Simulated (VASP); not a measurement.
All values below come from PBE GGA, VASP's PBE PAW potentials (set 64) (plane waves; VASP).

VASP ran on this input.

### KPOINTS
```
kpoints
0
G
 7 5 1
```

POSCAR:
```
LiH(110) slab
1
    2.8272744949     0.0000000000     0.0000000000
    0.0000000000     3.9983694740     0.0000000000
    0.0000000000     0.0000000000    28.8362582864
Li H
10 10
Direct
  0.0000000000   0.0000000000   0.2836702234
  0.5000000000   0.5000000000   0.3246683703
  0.0000000000   0.0000000000   0.3781154458
  0.5000000000   0.5000000000   0.4260793941
  0.0000000000   0.0000000000   0.4756983480
  0.5000000000   0.5000000000   0.5243016520
  0.0000000000   0.0000000000   0.5739206059
  0.5000000000   0.5000000000   0.6218845542
  0.0000000000   0.0000000000   0.6753316297
  0.5000000000   0.5000000000   0.7163297766
  0.5000000000   0.0000000000   0.3267759335
  0.0000000000   0.5000000000   0.2799146255
  0.5000000000   0.0000000000   0.4262129552
  0.0000000000   0.5000000000   0.3776125330
  0.5000000000   0.0000000000   0.5244007252
  0.0000000000   0.5000000000   0.4755992748
  0.5000000000   0.0000000000   0.6223874670
  0.0000000000   0.5000000000   0.5737870448
  0.5000000000   0.0000000000   0.7200853745
  0.0000000000   0.5000000000   0.6732240665
```

**INCAR**
```
SYSTEM = LiH(110) slab
PREC = Normal
ENCUT = 450
EDIFF = 1E-6
NELM = 100
ALGO = Normal
LREAL = Auto
LASPH = .TRUE.
ISMEAR = 0
SIGMA = 0.05
GGA = PE
LWAVE = .FALSE.
LCHARG = .FALSE.
NELMIN = 4
LDIPOL = .TRUE.
IDIPOL = 3
DIPOL = 0.5 0.5 0.5
LVHAR = .TRUE.
LORBIT = 11
```

POTCAR, in this order: Li_sv H (PBE.64 set). Program: vasp_std. Read from the step before: WAVECAR.

### Question
Predict the energy per atom (σ→0).

### Answer

```json
{
  "energy per atom (σ→0)": "-3.013 eV/atom"
}
```

### OSZICAR
```
       N       E                     dE             d eps       ncg     rms          rms(c)
DAV:   1    -0.602658948086E+02   -0.60266E+02   -0.36285E-05   885   0.250E-02    0.347E-03
DAV:   2    -0.602658932718E+02    0.15368E-05   -0.76276E-06   891   0.109E-02    0.236E-03
DAV:   3    -0.602658917593E+02    0.15125E-05   -0.20662E-06   778   0.694E-03    0.809E-04
DAV:   4    -0.602658914695E+02    0.28985E-06   -0.99465E-07   718   0.427E-03
   1 F= -.60265891E+02 E0= -.60265891E+02  d E =-.113057E-26
```

The cell is a thin slab with vacuum, built from LiH (rock salt): (110) face.
